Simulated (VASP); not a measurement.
OSZICAR of a VASP run on Ge3N4 (atoms displaced from the space group 227 structure):

**OSZICAR**
```
       N       E                     dE             d eps       ncg     rms          rms(c)
DAV:   1     0.179273779126E+04    0.17927E+04   -0.42786E+04  2708   0.406E+03
DAV:   2     0.316730662203E+03   -0.14760E+04   -0.14053E+04  2072   0.107E+03
DAV:   3    -0.602702653581E+02   -0.37700E+03   -0.36152E+03  2298   0.281E+02
DAV:   4    -0.978056621844E+02   -0.37535E+02   -0.36782E+02  2450   0.103E+02
DAV:   5    -0.992239075796E+02   -0.14182E+01   -0.14067E+01  2496   0.197E+01    0.215E+01
DAV:   6    -0.860614183946E+02    0.13162E+02   -0.43316E+01  3200   0.550E+01    0.823E+00
DAV:   7    -0.862447030713E+02   -0.18328E+00   -0.46338E+00  2608   0.114E+01    0.502E+00
DAV:   8    -0.862055171139E+02    0.39186E-01   -0.45819E-01  2960   0.886E+00    0.134E+00
DAV:   9    -0.862024440142E+02    0.30731E-02   -0.90711E-02  3008   0.451E+00    0.330E-01
DAV:  10    -0.862033681701E+02   -0.92416E-03   -0.14050E-02  3056   0.166E+00    0.219E-01
DAV:  11    -0.862041518774E+02   -0.78371E-03   -0.42706E-03  2424   0.727E-01    0.855E-02
DAV:  12    -0.862043127004E+02   -0.16082E-03   -0.67169E-04  2472   0.542E-01    0.320E-02
DAV:  13    -0.862043478661E+02   -0.35166E-04   -0.19229E-04  2816   0.171E-01    0.123E-02
DAV:  14    -0.862043563586E+02   -0.84925E-05   -0.59815E-05  2640   0.112E-01    0.581E-03
DAV:  15    -0.862043585716E+02   -0.22130E-05   -0.10628E-05  2400   0.696E-02    0.299E-03
DAV:  16    -0.862043590376E+02   -0.46598E-06   -0.42709E-06  1784   0.194E-02
   1 F= -.86204359E+02 E0= -.86204359E+02  d E =-.652758E-47
```

Question: Which electronic solver shows in the log?

Answer: It is blocked Davidson (ALGO = Normal, or the opening steps of other solvers). The INCAR had ALGO = Normal.

Question: Can the final energy be trusted as converged?

Answer: The run converged. It stopped with EDIFF = 1E-6, NELM = 100 (revPBE GGA, plane waves, VASP's PBE PAW potentials (set 64)).

The structure comes from a computed database's Ge3N4 entry; how it stands against other phases isn't given here. The cell was not relaxed at this level, atoms are displaced from their ideal sites. The k-mesh is coarse (spacing up to 0.44 per Å, 2π included), so the numbers may not be converged in it.
